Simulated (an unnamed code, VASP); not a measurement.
# TiS2 in two plane-wave programs, part 3 of 3

Aim: how closely do two programs agree when they are given the same cell, functional and k mesh? The cell is taken from a series of runs on this material, whose earlier steps may have relaxed, scaled, displaced or heated it; both programs get it as it stands.

VASP 6.6.1 and the unnamed code.

So far: The starting structure; the unnamed code: zone-centre phonons, LDA, pair 1; VASP: zone-centre phonons, LDA, pair 1; Differences.

### Step 5. VASP: zone-centre phonons, LDA, pair 2

Level of this step: LDA, no spin polarisation; plane waves and PAW (Ti_sv, S) (VASP).

Second derivatives magnify differences that forces hide, and they need a tight electronic threshold.

File INCAR:

```
SYSTEM = TiS2
PREC = Accurate
ENCUT = 500
EDIFF = 1E-08
NELM = 120
ISMEAR = 1
SIGMA = 0.2
LREAL = .FALSE.
ALGO = Normal
GGA = PW92
NBANDS = 18
LASPH = .TRUE.
LORBIT = 11
LWAVE = .FALSE.
LCHARG = .FALSE.
ISIF = 2
IBRION = 8
GGA_COMPAT = .FALSE.
NELMDL = -8
KPAR = 2
```

File POSCAR:

```
TiS2
1.0
    3.3200996716      0.0000000000      0.0000000000
   -1.6600498358      2.7890319389      0.0000000000
    0.0000000000      0.0000000000     29.5040000000
Ti S
1 2
Direct
    0.0000000000      0.0000000000      0.3389370933
    0.3358140901      0.6716281802      0.3876935610
    0.6641859099      0.3283718198      0.2901806256
```

File KPOINTS:

```
Automatic mesh
0
Gamma
15 15 1
0 0 0
```

PAW data sets: Ti_sv and S (LDA family, release 64).

Started as:

```console
$ mpirun -np 2 vasp_std
```

Numbers of over 12 decimals in the logs are rounded to 6 here.

Output:

```text
[banner, memory and clock lines left out]
running    2 mpi-ranks, on    1 nodes
[...]
[... a notice as in an earlier step ...]

 LDA part: xc-table for (Slater(with rela. corr.)+PW92), standard interpolation
 POSCAR, INCAR and KPOINTS ok, starting setup
[...]
entering main loop
       N       E                     dE             d eps       ncg     rms          rms(c)
DAV:   1     0.176493412786E+03    0.17649E+03   -0.10719E+04  2816   0.990E+02
DAV:   2     0.152409386932E+01   -0.17497E+03   -0.17061E+03  3016   0.249E+02
DAV:   3    -0.238854384633E+02   -0.25410E+02   -0.25207E+02  3926   0.878E+01
DAV:   4    -0.250461714517E+02   -0.11607E+01   -0.11582E+01  3196   0.183E+01
[...]
DAV:  30    -0.218097053215E+02   -0.63121E-07   -0.47576E-10  1728   0.200E-04    0.819E-05
DAV:  31    -0.218097053661E+02   -0.44561E-07   -0.94970E-11  1726   0.915E-05    0.362E-05
DAV:  32    -0.218097053727E+02   -0.65720E-08    0.15421E-10  1512   0.475E-05
   1 F= -.21809705E+02 E0= -.21809934E+02  d E =0.684452E-03
[...]
RMM:  17    -0.953756394801E-01   -0.54488E-07    0.65809E-08  5883   0.622E-05    0.944E-06
RMM:  18    -0.953756230460E-01    0.16434E-07   -0.46742E-08  6079   0.483E-05    0.370E-06
RMM:  19    -0.953756164015E-01    0.66445E-08   -0.26368E-08  6164   0.381E-05    0.120E-06
 first order change of Fermi-energy  -0.46589E-01
 force on displaced ion       2 direction 2 :  -0.000  -4.228  -0.324
 Linear response progress:
  Degree of freedom:   6/  6
       N       E                     dE             d eps       ncg     rms          rms(c)
RMM:   1    -0.172082712743E+00   -0.17208E+00   -0.17543E-01  5707   0.214E+00
RMM:   2    -0.152384670911E+00    0.19698E-01   -0.12659E-02  4705   0.654E-01    0.194E-01
RMM:   3    -0.152747624692E+00   -0.36295E-03   -0.15562E-03  4424   0.278E-01    0.142E-01
RMM:   4    -0.152864736760E+00   -0.11711E-03   -0.80254E-04  4643   0.219E-01    0.758E-02
[...]
RMM:  17    -0.152966614221E+00    0.63412E-07   -0.39283E-07  6005   0.124E-04    0.169E-05
RMM:  18    -0.152966619725E+00   -0.55043E-08   -0.15452E-07  5904   0.883E-05    0.150E-05
RMM:  19    -0.152966623619E+00   -0.38946E-08   -0.99820E-08  5410   0.763E-05    0.122E-05
 first order change of Fermi-energy  -0.33226E+00
 force on displaced ion       2 direction 3 :  -0.000  -0.304 -10.749
 Linear response finished
```

From OUTCAR (step 5):

```text
  Total        0.2444179      1.4121069     -0.0147854      0.0000000      0.0004395      0.0000000
  in kB        1.4333694      8.2811878     -0.0867077      0.0000000      0.0025776      0.0000000
  external PRESSURE =       3.2092832 kB  Pullay stress =       0.0000000 kB

 POSITION                                       TOTAL-FORCE (eV/Angst)
 -----------------------------------------------------------------------------------
      0.00000      0.00000     10.00000         0.000000      0.000000      0.000000
      0.00000      1.87319     11.43851         0.000000      0.000163      0.004251
      1.66005      0.91584      8.56149         0.000000     -0.000163     -0.004251
 -----------------------------------------------------------------------------------
    total drift:                               -0.000000     -0.000001      0.000010

[... 1 part as in an earlier step ...]

[... 1 further part left out ...]
```

### Step 6. The unnamed code: zone-centre phonons, LDA, pair 2

The same cell, functional (in two slightly different forms), mesh and smearing now go to the unnamed code, which takes its cutoff from its data sets.

The cell is taken from a series of runs on this material, whose earlier steps may have relaxed, scaled, displaced or heated it; both programs get it as it stands.

File input.yaml:

```yaml
crystal:
  lattice:
    - [3.3200996716, 0.0, 0.0]
    - [-1.6600498358, 2.7890319389, 0.0]
    - [0.0, 0.0, 29.504]
  atoms:
    - { symbol: Ti, position: [0.0, 0.0, 0.3389370933] }
    - { symbol: S, position: [0.3358140901, 0.6716281802, 0.387693561] }
    - { symbol: S, position: [0.6641859099, 0.3283718198, 0.2901806256] }
  periodic: [true, true, false]
kpoints:
  mp_grid: { grid: [15, 15, 1] }
hamiltonian:
  xc: lda
  pseudopotentials: { kind: paw, paw: { folder: soft_1 }, xc_functional: pbe }
scf:
  occupations: { method: methfessel_paxton, width: 0.2 }
output:
  eigenvalues: true
phonons:
  method: dfpt
```

Started as:

```console
$ dft run input.yaml --threads 4 --pin off --max-ram 16384MiB --backend cpu --events-out ev --progress --plain --runs-dir out
```

Output:

```text
[...]
Crystal: 3 atoms, lattice volume = 273.203 Å³
Basis set: ecut = 420 eV, 5435 PW (Γ), exchange–correlation on 48×48×400 points (8 copies of the dense FFT grid, shifted against one another)
Bands: 16, of which v1, the nominal top of the filled ones, is band 12 counted from 1 (11 counted from 0)
Symmetry: 4 space group operations
[...]
k-point 2: bands = [... 8 lower, -8.5272, -7.0664, -6.9467, -6.5104, -5.1293, -4.5387, -4.3973, -2.4658]
  k-point 63: bands = [... 8 lower, -9.0344, -8.8151, -8.5318, -7.6310, -4.7817, -4.2358, -3.8275, -2.7879]
[...]
ASR residual: 2.363e-5 → 0.000e0 eV/Å²; symmetrization residual: 5.975e-6 eV/Å²
[...]
ASR residual per site (eV/Å²): 1.44e-5 2.36e-5 1.24e-5
  Γ frequencies (cm⁻¹): 0.00 0.00 0.00 162.47 180.36 243.97 245.80 337.63 400.65
[...]
[key lines of the parts left out:]
SCF converged after 12 iterations
Free energy (F): -4193.289990 eV
Fermi energy:    -5.917647 eV
```

Elapsed: 85 s, on 4 threads of Arm Neoverse V1, shared host; peak memory 1.2 GiB.

### Step 7. Comparison

The two programs side by side:

```csv
quantity,unnamed code,VASP,difference
optical mode 1 (cm⁻¹),162.5,162.1,+0.21 %
optical mode 2 (cm⁻¹),180.4,199.8,-9.73 %
optical mode 3 (cm⁻¹),244.0,243.5,+0.18 %
optical mode 4 (cm⁻¹),245.8,245.2,+0.24 %
optical mode 5 (cm⁻¹),337.6,337.4,+0.06 %
optical mode 6 (cm⁻¹),400.6,400.7,-0.01 %
```

Modes are paired by rising frequency, not by their patterns, so a pair may set unlike modes beside each other; they are those without the splitting of longitudinal modes. Where the cell holds vacuum, a pressure given here is an average over it and none of the material.

### Step 8. Outcome

```
r.m.s. difference of the optical zone-centre modes, each program's sorted by frequency (zone-centre phonons, LDA, pair 1) : 0.61 cm⁻¹
difference in optical mode 2 (zone-centre phonons, LDA, pair 1)                                                           : -0.7 %
r.m.s. difference of the optical zone-centre modes, each program's sorted by frequency (zone-centre phonons, LDA, pair 2) : 7.9 cm⁻¹
difference in optical mode 2 (zone-centre phonons, LDA, pair 2)                                                           : -9.7 %
```

**Reading.** The r.m.s. difference of the optical zone-centre modes, each program's sorted by frequency is 0.61 cm⁻¹ (zone-centre phonons, LDA, pair 1). Among the rows given in per cent, the largest difference of the zone-centre phonons, LDA, pair 1 pair is in optical mode 2, -0.7 %. Among the rows given in per cent, the largest difference of the zone-centre phonons, LDA, pair 2 pair is in optical mode 2, -9.7 %. What causes the difference of the zone-centre phonons, LDA, pair 2 pair stays open here. Such differences can come from data sets, numerical settings and the points named under the comparisons, not from the functional's error against experiment.

[Lines on the potential files, build, host, timing and source positions are cut from VASP's logs without a mark.]

[Logs are printed without paths, hosts, clocks, repeated set-up lines and the standing remarks that a program may print on its own settings, such as how far it seeks lower states.]

[Hosts, paths, dates, database ids (printed as entryN), source tags and the programs' standing remarks are cut or masked in the printed files.]

[VASP runs that did not converge can be left out without a line of their own.]
